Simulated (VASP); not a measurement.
An input for Quantum ESPRESSO's pw.x (written as the equivalent of a VASP run, and not itself run):

```
&CONTROL
  calculation = 'scf'
  pseudo_dir = './pseudo'
  outdir = './out'
  tprnfor = .true.
  tstress = .true.
/
&SYSTEM
  ibrav = 0
  nat = 2
  ntyp = 2
  ecutwfc = 74
  occupations = 'smearing'
  smearing = 'gaussian'
  degauss = 0.003675
  input_dft = 'revpbe'
/
&ELECTRONS
  conv_thr = 7.3e-09
  electron_maxstep = 100
/
ATOMIC_SPECIES
  Li 6.940 Li.upf
  H 1.008 H.upf
CELL_PARAMETERS angstrom
     0.0000000    2.0474657    2.0474657
     2.0474657    0.0000000    2.0474657
     2.0474657    2.0474657    0.0000000
ATOMIC_POSITIONS crystal
  Li   0.0000000  0.0000000  0.0000000
  H    0.5000000  0.5000000  0.5000000
K_POINTS automatic
  11 11 11 0 0 0
```

Task: Translate this input to VASP (INCAR, KPOINTS, POSCAR, choice of POTCAR).

Result: Several could match; the one computed here: 
**POSCAR**
```
LiH
1
    0.0000000000     2.0474656538     2.0474656538
    2.0474656538     0.0000000000     2.0474656538
    2.0474656538     2.0474656538     0.0000000000
Li H
1 1
Direct
  0.0000000000   0.0000000000   0.0000000000
  0.5000000000   0.5000000000   0.5000000000
```

### INCAR
```
ISMEAR=0   # Gaussian
ENCUT=520
GGA=RE   # revPBE
NELM=100
SYSTEM=LiH
LWAVE=.False.
LASPH=.True.
SIGMA=0.05   # width (eV)
ALGO=Normal   # blocked Davidson
PREC=Accurate
ISIF=2
EDIFF=1E-7   # SCF stop (eV)
LCHARG=.False.
LREAL=.False.   # projection in real space or not
```

KPOINTS:
```
Automatic
0
Gamma
11 11 11
0 0 0
```

POTCAR, in this order: Li_sv H (PBE.64 set). Program: vasp_std.

What does not carry over: the potentials are each code's own (VASP's PAW set, PseudoDojo norm-conserving files in pw.x), so ENCUT and ecutwfc are chosen apart and not converted; conv_thr bounds pw.x's estimated SCF error, while EDIFF bounds the energy change between steps.

The compound is LiH in the rock salt structure. This cell is one point of a volume scan, at 1.03 of the reference volume.
